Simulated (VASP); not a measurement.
Calculation: PBEsol GGA, VASP's PBE PAW potentials (set 64) (plane waves; VASP 6.6.1).

Gaps are without spin-orbit coupling. ZrO2 is held in its cubic high-temperature phase, which is unstable to distortion at 0 K.

### Question
Order these relaxed crystals by band gap, smallest first: ZrO2, Fm-3m (225); BaF2, Fm-3m (225); AlSb, F-43m (216); CsI, Pm-3m (221).

### Answer
AlSb, F-43m (216) (1.13 eV), ZrO2, Fm-3m (225) (3.32 eV), CsI, Pm-3m (221) (3.81 eV), BaF2, Fm-3m (225) (6.67 eV)
